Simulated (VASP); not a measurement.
All values below come from PBE GGA, VASP's PBE PAW potentials (set 64) (plane waves; VASP 6.6.1).

Input for VASP

INCAR:
```
! general
SYSTEM   =  HfB2
PREC     =  Accurate
ENCUT    =  520
LREAL    =  .False.
LASPH    =  .True.

! electronic loop
EDIFF    =  1E-6
NELM     =  100
ALGO     =  Normal
LMAXMIX  =  6

! smearing
ISMEAR   =  1
SIGMA    =  0.1

! functional
GGA      =  PE

! ions
ISIF     =  2

! output
LWAVE    =  .False.
LCHARG   =  .False.
```

KPOINTS:
```
Automatic mesh
0
Gamma
10 10 8
0 0 0
```

### POSCAR
```
HfB2
3.480
  0.4511494253  -0.7814137931   0.0000000000
  0.4511494253   0.7814137931   0.0000000000
  0.0000000000   0.0000000000   1.0000000000
Hf B
1 2
Cart
  0.0000000000   0.0000000000   0.0000000000
  0.4511494253   0.2604717853   0.5000000000
  0.4511494253  -0.2604717853   0.5000000000
```

POTCAR, in this order: Hf_pv B (PBE.64 set). Program: vasp_std.

The run wrote:

### OUTCAR
```
 ion  position               nearest neighbor table
   1  0.000  0.000  0.000-   2 2.51   3 2.51   2 2.51   3 2.51   3 2.51   3 2.51   2 2.51   2 2.51
                             3 2.51   3 2.51   2 2.51   2 2.51
   2  0.333  0.667  0.500-   3 1.81   3 1.81   3 1.81   1 2.51   1 2.51   1 2.51   1 2.51   1 2.51
                             1 2.51
   3  0.667  0.333  0.500-   2 1.81   2 1.81   2 1.81   1 2.51   1 2.51   1 2.51   1 2.51   1 2.51
                             1 2.51
  LATTYP: Found a hexagonal cell.
 ALAT       =     3.1400002010
 C/A-ratio  =     1.1082801838
 Subroutine PRICEL returns:
 Original cell was already a primitive cell.
 Subroutine GETGRP returns: Found 24 space group operations
The static configuration has the point symmetry D_6h.
The dynamic configuration has the point symmetry D_6h.
 Subroutine INISYM returns: Found 24 space group operations
 Subroutine IBZKPT returns following result:
 Found     70 irreducible k-points:

 Following reciprocal coordinates:
            Coordinates               Weight
  0.000000  0.000000  0.000000      1.000000
  0.100000 -0.000000  0.000000      6.000000
  0.200000 -0.000000  0.000000      6.000000
  0.300000 -0.000000  0.000000      6.000000
...
```

**OSZICAR**
```
       N       E                     dE             d eps       ncg     rms          rms(c)
DAV:   1     0.285259671615E+02    0.28526E+02   -0.83381E+03  1680   0.127E+03
DAV:   2    -0.270490201153E+02   -0.55575E+02   -0.51979E+02  2048   0.236E+02
DAV:   3    -0.287571619481E+02   -0.17081E+01   -0.16841E+01  2220   0.325E+01
DAV:   4    -0.287711264438E+02   -0.13964E-01   -0.13951E-01  2060   0.310E+00
DAV:   5    -0.287712608696E+02   -0.13443E-03   -0.13438E-03  2152   0.255E-01    0.526E+01
DAV:   6    -0.265099532328E+02    0.22613E+01   -0.52616E+00  2012   0.150E+01    0.385E+01
DAV:   7    -0.264658221430E+02    0.44131E-01   -0.16224E+00  2080   0.882E+00    0.118E+01
DAV:   8    -0.264019736141E+02    0.63849E-01   -0.44682E-01  2000   0.470E+00    0.178E+00
DAV:   9    -0.263978361460E+02    0.41375E-02   -0.29966E-02  1976   0.136E+00    0.245E-01
DAV:  10    -0.263978049236E+02    0.31222E-04   -0.77103E-04  2056   0.242E-01    0.347E-01
DAV:  11    -0.263978054478E+02   -0.52421E-06   -0.10207E-04  2024   0.805E-02    0.175E-01
DAV:  12    -0.263978012201E+02    0.42277E-05   -0.10345E-05  2048   0.283E-02    0.218E-02
DAV:  13    -0.263978013960E+02   -0.17596E-06   -0.39954E-07  1208   0.646E-03
   1 F= -.26397801E+02 E0= -.26397625E+02  d E =-.528824E-03
```

### OUTCAR
```
------------------------ aborting loop because EDIFF is reached ----------------------------------------
  FORCE on cell =-STRESS in cart. coord.  units (eV):
  Direction    XX          YY          ZZ          XY          YZ          ZX
  --------------------------------------------------------------------------------------
  Total        0.1334890      0.1334890      0.2904181      0.0000000      0.0000000     -0.0000000
  in kB        7.1975857      7.1975870     15.6590370      0.0000000      0.0000000     -0.0000000
  external PRESSURE =      10.0180699 kB  Pullay stress =       0.0000000 kB
  volume of cell :       29.71
      direct lattice vectors                 reciprocal lattice vectors
     1.570000000 -2.719320000  0.000000000     0.318471338 -0.183869497  0.000000000
     1.570000000  2.719320000  0.000000000     0.318471338  0.183869497  0.000000000
     0.000000000  0.000000000  3.480000000     0.000000000  0.000000000  0.287356322
 POSITION                                       TOTAL-FORCE (eV/Angst)
 -----------------------------------------------------------------------------------
      0.00000      0.00000      0.00000        -0.000000     -0.000000     -0.000000
      1.57000      0.90644      1.74000         0.000000      0.000000      0.000000
      1.57000     -0.90644      1.74000        -0.000000      0.000000     -0.000000
 -----------------------------------------------------------------------------------
    total drift:                                0.000000     -0.000000      0.000000
  FREE ENERGIE OF THE ION-ELECTRON SYSTEM (eV)
  ---------------------------------------------------
  free  energy   TOTEN  =       -26.3978013960 eV

  energy  without entropy=      -26.3972725721  energy(sigma->0) =      -26.39762512
```
(Selected blocks of OUTCAR.)

File OUTCAR:
```
 val. band max:        7.5038239401   @ k =   0.2000   0.2000   0.1250

 cond. band min:       7.8043087053   @ k =   0.1000   0.1000   0.2500


 Fermi energy:         7.5289775585

 k-point     1 :       0.0000    0.0000    0.0000
  band No.  band energies     occupation
      1     -22.9618      2.00000
      2     -22.4722      2.00000
      3     -22.4722      2.00000
      4      -6.0813      2.00000
      5       4.6655      2.00000
      6       4.7734      2.00000
      7       4.7734      2.00000
      8       4.8889      2.00000
      9      11.6965      0.00000
     10      11.6973      0.00000
     11      12.3287      0.00000
     12      12.3302      0.00000

 k-point     2 :       0.1000   -0.0000    0.0000
  band No.  band energies     occupation
      1     -22.9493      2.00000
      2     -22.5495      2.00000
      3     -22.4893      2.00000
      4      -5.8660      2.00000
      5       4.1765      2.00000
      6       4.7069      2.00000
      7       4.7590      2.00000
      8       4.8789      2.00000
      9      10.9675      0.00000
     10      11.5467      0.00000
     11      11.5474      0.00000
     12      11.9448      0.00000

 k-point     3 :       0.2000   -0.0000    0.0000
  band No.  band energies     occupation
      1     -22.9162      2.00000
      2     -22.7468      2.00000
      3     -22.5339      2.00000
      4      -5.2525      2.00000
      5       2.8480      2.00000
      6       4.3026      2.00000
      7       4.6712      2.00000
      8       5.3113      2.00000
      9       9.8487      0.00000
     10      11.1878      0.00000
     11      11.3909      0.00000
     12      11.8550      0.00000

 k-point     4 :       0.3000   -0.0000    0.0000
  band No.  band energies     occupation
      1     -22.9810      2.00000
      2     -22.8751      2.00000
      3     -22.5883      2.00000
      4      -4.3181      2.00000
      5       1.3160      2.00000
      6       3.9020      2.00000
...
```

Unless said otherwise, spin-orbit coupling is left out, though it shifts the bands of the heavy elements here.

The compound is HfB2 in the AlB2 type structure. It is a metal: the "val. band max" and "cond. band min" printed above come from the k-points of the mesh alone and don't bound a band gap. The cell was not relaxed at this level.
